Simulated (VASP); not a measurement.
Data:

```
Ba
1.0
   -2.51000     2.51000     2.51000
    2.51000    -2.51000     2.51000
    2.51000     2.51000    -2.51000
Ba
1
Direct
  0.00000   0.00000   0.00000
```

Computed with SCAN meta-GGA, VASP's PBE PAW potentials (set 64) (plane waves; VASP 6.6.1). Run with 520 eV cut-off, 9×9×9 Γ-centred mesh, first-order Methfessel-Paxton smearing of 0.10 eV, potentials Ba_sv.

The ions, cell shape and volume are relaxed. Which structure does the run end with?

```
Ba
1.0
   -2.52435     2.52435     2.52435
    2.52435    -2.52435     2.52435
    2.52435     2.52435    -2.52435
Ba
1
Direct
  0.00000   0.00000   0.00000
```
Space group Im-3m (229), at a tolerance of 0.03 Å.

How do energy and volume change from the first to the last step?

The energy (σ→0) changes by -0.6 meV/atom and the volume by +1.7 %, in 8 ionic steps.

```csv
step,E(σ→0) (eV),max force (eV/Å),pressure (GPa),volume (Å³)
1,-39.5379,0.000,0.17,63.25
2,-39.5384,0.000,-0.18,63.88
3,-39.5383,0.000,0.09,63.76
4,-39.5383,0.000,0.09,63.80
5,-39.5383,0.000,0.06,63.84
6,-39.5383,0.000,0.08,63.86
7,-39.5384,0.000,0.07,63.98
8,-39.5385,0.000,0.02,64.34
```

The crystal is elemental Ba in the bcc structure. This run relaxes it. The pressure is numerically noisy: it reads -0.18 GPa at 63.88 Å³ but 0.08 GPa at 63.86 Å³. In so soft a metal this leaves the final volume, and so its change, only rough; a fit of energies over a wider range of volumes would settle it better. Symmetry was kept, so distortions that lower it aren't found.
